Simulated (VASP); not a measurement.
Calculation: PBE GGA, VASP's PBE PAW potentials (set 64) (plane waves; VASP 6.6.1).

VASP ran on this input.

File POSCAR:
```
SiS2
1
   -2.7933394599     3.1063540693     5.4732780495
    2.7933394599    -3.1063540693     5.4732780495
    2.7933394599     3.1063540693    -5.4732780495
Si S
2 4
Direct
  1.0000000000   0.7500000000   0.7500000000
  1.0000000000   0.2500000000   0.2500000000
  0.7093322450   0.8944492448   0.8148830002
  0.0795662446   0.3944492448   0.6851169998
  0.9204337554   0.6055507552   0.3148830002
  0.2906677550   0.1055507552   0.1851169998
```

**INCAR**
```
# general
SYSTEM = SiS2
PREC   = Accurate
ENCUT  = 400   # plane-wave cut-off (eV)
LREAL  = F   # projection in real space or not
LASPH  = T   # aspherical one-centre terms
ICHARG = 11

# electronic loop
EDIFF  = 1E-7
NELM   = 100   # most electronic steps
ALGO   = Normal   # blocked Davidson

# smearing
ISMEAR = 0   # Gaussian
SIGMA  = 0.05

# functional
GGA    = PE   # PBE

# output
LWAVE  = F
LCHARG = F
LORBIT = 11   # lm-projected
```

KPOINTS:
```
k-points along high-symmetry lines
8
Line-mode
Reciprocal
  0.000000   0.000000   0.000000 ! GAMMA
 -0.500000  -0.500000   0.500000 ! X

 -0.500000  -0.500000   0.500000 ! X
 -0.335799  -0.664201   0.664201 ! F_0

  0.335799  -0.335799   0.335799 ! SIGMA_0
  0.000000   0.000000   0.000000 ! GAMMA

  0.000000   0.000000   0.000000 ! GAMMA
  0.333763  -0.333763  -0.333763 ! LAMBDA_0

 -0.333763  -0.666237   0.333763 ! G_0
 -0.500000  -0.500000   0.500000 ! X

  0.000000   0.000000   0.000000 ! GAMMA
  0.500000  -0.500000   0.000000 ! R

  0.500000  -0.500000   0.000000 ! R
  0.250000  -0.750000   0.250000 ! W

  0.250000  -0.750000   0.250000 ! W
  0.000000  -0.500000   0.000000 ! S

  0.000000  -0.500000   0.000000 ! S
  0.000000   0.000000   0.000000 ! GAMMA

  0.000000   0.000000   0.000000 ! GAMMA
  0.000000  -0.500000   0.500000 ! T

  0.000000  -0.500000   0.500000 ! T
  0.250000  -0.750000   0.250000 ! W
```

POTCAR, in this order: Si S (PBE.64 set). Program: vasp_std. Read from the step before: CHGCAR.

What VASP printed:

**OSZICAR**
```
       N       E                     dE             d eps       ncg     rms          rms(c)
DAV:   1     0.155767646071E+03    0.15577E+03   -0.10861E+04  3520   0.105E+03
DAV:   2    -0.172739582887E+02   -0.17304E+03   -0.16696E+03  5048   0.197E+02
DAV:   3    -0.311401505458E+02   -0.13866E+02   -0.13787E+02  4252   0.652E+01
DAV:   4    -0.314884556484E+02   -0.34831E+00   -0.34758E+00  4824   0.118E+01
DAV:   5    -0.314966396175E+02   -0.81840E-02   -0.81804E-02  4496   0.172E+00
DAV:   6    -0.314969096635E+02   -0.27005E-03   -0.27002E-03  5128   0.276E-01
DAV:   7    -0.314969144268E+02   -0.47633E-05   -0.47630E-05  4532   0.314E-02
DAV:   8    -0.314969145990E+02   -0.17217E-06   -0.17213E-06  4440   0.476E-03
DAV:   9    -0.314969146068E+02   -0.77889E-08   -0.77911E-08  2836   0.888E-04
   1 F= -.31496915E+02 E0= -.31496915E+02  d E =-.426983E-12
```

OUTCAR:
```
 val. band max:        0.2055101472   @ k =   0.2878  -0.2878   0.2878

 cond. band min:       3.2846188050   @ k =  -0.3575  -0.6425   0.3575



 k-point     1 :       0.0000    0.0000    0.0000
  band No.  band energies     occupation
      1     -14.1089      2.00000
      2     -12.1495      2.00000
      3     -11.6039      2.00000
      4     -11.5954      2.00000
      5      -7.2467      2.00000
      6      -5.4255      2.00000
      7      -4.3563      2.00000
      8      -3.4451      2.00000
      9      -3.3436      2.00000
     10      -2.2912      2.00000
     11      -2.2712      2.00000
     12      -1.4505      2.00000
     13      -1.4478      2.00000
     14      -0.8373      2.00000
     15      -0.8000      2.00000
     16       0.0516      2.00000
     17       4.1387      0.00000
     18       4.2319      0.00000
     19       4.3337      0.00000
     20       5.3227      0.00000

 k-point     2 :      -0.0714   -0.0714    0.0714
  band No.  band energies     occupation
      1     -14.1071      2.00000
      2     -12.1494      2.00000
      3     -11.6048      2.00000
      4     -11.6000      2.00000
      5      -7.2483      2.00000
      6      -5.4142      2.00000
      7      -4.3484      2.00000
      8      -3.4382      2.00000
      9      -3.3406      2.00000
     10      -2.2832      2.00000
     11      -2.2656      2.00000
     12      -1.4590      2.00000
     13      -1.4530      2.00000
     14      -0.8493      2.00000
     15      -0.8300      2.00000
     16       0.0550      2.00000
     17       4.1772      0.00000
     18       4.1924      0.00000
     19       4.3730      0.00000
     20       5.2705      0.00000

 k-point     3 :      -0.1429   -0.1429    0.1429
  band No.  band energies     occupation
      1     -14.1021      2.00000
      2     -12.1491      2.00000
      3     -11.6129      2.00000
      4     -11.6074      2.00000
      5      -7.2529      2.00000
      6      -5.3823      2.00000
...
```

The density is held fixed in this step, so its total energy and stress have no physical meaning. Without a dispersion term in the relaxation, distances and binding between the weakly bound layers, chains or molecules are unreliable, and so is what depends on them.

The compound is SiS2 in the sg72 structure. It was relaxed first, which changed the volume by +27 %.
